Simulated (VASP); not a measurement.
Method: PBE GGA, VASP's PBE PAW potentials (set 64) (plane waves; VASP 6.6.1).

Input for VASP

### POSCAR
```
TiCo
1
    2.9231030000     0.0000000000     0.0000000000
    0.0000000000     2.9231030000     0.0000000000
    0.0000000000     0.0000000000     2.9231030000
Ti Co
1 1
Direct
  0.0000000000   0.0000000000   0.0000000000
  0.5000000000   0.5000000000   0.5000000000
```

KPOINTS:
```
kpoints
0
Gamma
 15 15 15
0 0 0
```

INCAR:
```
SYSTEM  =  TiCo
PREC  =  Accurate; ENCUT  =  300; LREAL  =  .FALSE.
LASPH  =  .TRUE.
EDIFF  =  1E-6; NELM  =  100; ALGO  =  Normal
LMAXMIX  =  4
ISMEAR  =  0; SIGMA  =  0.272
GGA  =  PE
ISPIN  =  2
ISIF  =  2
LWAVE  =  .FALSE.; LCHARG  =  .FALSE.; LORBIT  =  11
```

POTCAR, in this order: Ti_sv Co (PBE.64 set). Program: vasp_std. The INCAR's line for the spin-polarised start is left out here.

What VASP printed:

### OSZICAR
```
       N       E                     dE             d eps       ncg     rms          rms(c)
DAV:   1     0.113910237353E+03    0.11391E+03   -0.73951E+03  7784   0.116E+03
DAV:   2    -0.117586240273E+02   -0.12567E+03   -0.12260E+03  8464   0.309E+02
DAV:   3    -0.167320614548E+02   -0.49734E+01   -0.49372E+01  9248   0.707E+01
DAV:   4    -0.168900236300E+02   -0.15796E+00   -0.15784E+00  9912   0.108E+01
DAV:   5    -0.168938492363E+02   -0.38256E-02   -0.38256E-02  9576   0.140E+00    0.179E+01
DAV:   6    -0.174543518139E+02   -0.56050E+00   -0.18528E+01  7744   0.590E+01    0.133E+01
DAV:   7    -0.165953652833E+02    0.85899E+00   -0.18464E+01  9928   0.481E+01    0.126E+01
DAV:   8    -0.156513602175E+02    0.94401E+00   -0.49786E+00 10088   0.232E+01    0.219E+00
DAV:   9    -0.156508544701E+02    0.50575E-03   -0.24259E-01 11360   0.503E+00    0.193E+00
DAV:  10    -0.156448940194E+02    0.59605E-02   -0.40339E-02  8568   0.238E+00    0.826E-01
DAV:  11    -0.156429598484E+02    0.19342E-02   -0.11383E-02  9968   0.116E+00    0.267E-01
DAV:  12    -0.156436919067E+02   -0.73206E-03   -0.48373E-03 10456   0.713E-01    0.159E-01
DAV:  13    -0.156437773899E+02   -0.85483E-04   -0.47192E-04  8936   0.253E-01    0.150E-01
DAV:  14    -0.156439632835E+02   -0.18589E-03   -0.10096E-03 10520   0.310E-01    0.839E-02
DAV:  15    -0.156440753059E+02   -0.11202E-03   -0.13546E-03 10688   0.341E-01    0.389E-02
DAV:  16    -0.156440933777E+02   -0.18072E-04   -0.10992E-04 10152   0.978E-02    0.157E-02
DAV:  17    -0.156440974644E+02   -0.40866E-05   -0.12243E-05  8696   0.345E-02    0.476E-03
DAV:  18    -0.156440976761E+02   -0.21173E-06   -0.69030E-07  3872   0.988E-03
   1 F= -.15644098E+02 E0= -.15604152E+02  d E =-.798910E-01  mag=     0.6224
```

File OUTCAR:
```
------------------------ aborting loop because EDIFF is reached ----------------------------------------
  FORCE on cell =-STRESS in cart. coord.  units (eV):
  Direction    XX          YY          ZZ          XY          YZ          ZX
  --------------------------------------------------------------------------------------
  Total        1.6674964      1.6674964      1.6674964      0.0000000      0.0000000     -0.0000000
  in kB      106.9653553    106.9653553    106.9653553      0.0000000      0.0000000     -0.0000000
  external PRESSURE =     106.9653553 kB  Pullay stress =       0.0000000 kB
  volume of cell :       24.98
      direct lattice vectors                 reciprocal lattice vectors
     2.923103000  0.000000000  0.000000000     0.342102211  0.000000000  0.000000000
     0.000000000  2.923103000  0.000000000     0.000000000  0.342102211  0.000000000
     0.000000000  0.000000000  2.923103000     0.000000000  0.000000000  0.342102211
 POSITION                                       TOTAL-FORCE (eV/Angst)
 -----------------------------------------------------------------------------------
      0.00000      0.00000      0.00000         0.000000      0.000000      0.000000
      1.46155      1.46155      1.46155         0.000000      0.000000      0.000000
 -----------------------------------------------------------------------------------
    total drift:                                0.000000     -0.000000      0.000000
  FREE ENERGIE OF THE ION-ELECTRON SYSTEM (eV)
  ---------------------------------------------------
  free  energy   TOTEN  =       -15.6440976761 eV

  energy  without entropy=      -15.5642066381  energy(sigma->0) =      -15.60415216

 total charge

# of ion       s       p       d       tot
------------------------------------------
    1        2.253   6.201   1.916  10.370
    2        0.552   0.494   7.349   8.395
--------------------------------------------------
tot          2.804   6.695   9.265  18.765

 magnetization (x)

# of ion       s       p       d       tot
------------------------------------------
    1       -0.002  -0.009   0.003  -0.009
    2        0.023  -0.005   0.644   0.662
--------------------------------------------------
tot          0.021  -0.014   0.646   0.653
```
(Selected blocks of OUTCAR.)

At this cut-off the stress carries a Pulay error, which pulls relaxed volumes low. The run has a spin-polarised start.

The structure comes from a computed database's TiCo entry; how it stands against other phases isn't given here. The cell was scaled from that entry and not relaxed at this level; the large positive pressure shows that it is compressed. The ferromagnetic moment is this run's result: measured TiCo is paramagnetic, and no non-magnetic run is compared here.
